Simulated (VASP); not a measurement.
OSZICAR of a VASP run on VO2 (space group P4_2/mnm):

**OSZICAR**
```
       N       E                     dE             d eps       ncg     rms          rms(c)
DAV:   1     0.553915375596E+03    0.55392E+03   -0.24825E+04   800   0.142E+03
DAV:   2    -0.212362986663E+02   -0.57515E+03   -0.54691E+03   896   0.468E+02
DAV:   3    -0.678431475012E+02   -0.46607E+02   -0.46238E+02   880   0.139E+02
DAV:   4    -0.686183374510E+02   -0.77519E+00   -0.77243E+00   904   0.182E+01
DAV:   5    -0.686294250962E+02   -0.11088E-01   -0.11086E-01   848   0.222E+00    0.442E+01
DAV:   6    -0.559075333733E+02    0.12722E+02   -0.11965E+02   872   0.832E+01    0.266E+01
DAV:   7    -0.543742363533E+02    0.15333E+01   -0.66456E+01   936   0.683E+01    0.198E+01
DAV:   8    -0.520759860750E+02    0.22983E+01   -0.50685E+00   856   0.192E+01    0.707E+00
DAV:   9    -0.518170725202E+02    0.25891E+00   -0.16461E+00   928   0.962E+00    0.218E+00
DAV:  10    -0.518074129564E+02    0.96596E-02   -0.10955E-01   872   0.283E+00    0.107E+00
DAV:  11    -0.518050349988E+02    0.23780E-02   -0.24801E-02   912   0.907E-01    0.301E-01
DAV:  12    -0.518046366409E+02    0.39836E-03   -0.24191E-03   840   0.383E-01    0.143E-01
DAV:  13    -0.518046309586E+02    0.56823E-05   -0.40047E-04   976   0.171E-01    0.528E-02
DAV:  14    -0.518046451403E+02   -0.14182E-04   -0.51345E-05  1016   0.607E-02    0.292E-02
DAV:  15    -0.518046433088E+02    0.18315E-05   -0.98482E-06   856   0.273E-02    0.159E-02
DAV:  16    -0.518046418147E+02    0.14941E-05   -0.59630E-06   816   0.227E-02    0.383E-03
DAV:  17    -0.518046417663E+02    0.48409E-07   -0.75502E-07   416   0.772E-03
   1 F= -.51804642E+02 E0= -.51797794E+02  d E =-.136959E-01  mag=     2.0000
```

Which electronic solver shows in the log?

It is blocked Davidson (ALGO = Normal, or the opening steps of other solvers). The INCAR had ALGO = Normal.

How was spin treated?

Collinear spin (ISPIN = 2): the summary line carries one mag value, 2.00 μB in the cell.

Can the final energy be trusted as converged?

The run converged. It stopped with EDIFF = 1E-6, NELM = 100 (PBE GGA, plane waves, VASP's PBE PAW potentials (set 64)).   The run has a spin-polarised start. Other spin orders were not tried in this run.

The structure comes from a computed database's VO2 entry; how it stands against other phases isn't given here. The cell was not relaxed at this level. The k-mesh is coarse (spacing up to 0.70 per Å, 2π included), so the numbers may not be converged in it. The run is one of a series of settings (KPOINTS 2×2×3 Γ-centred mesh against the base run), some of them coarse on purpose.
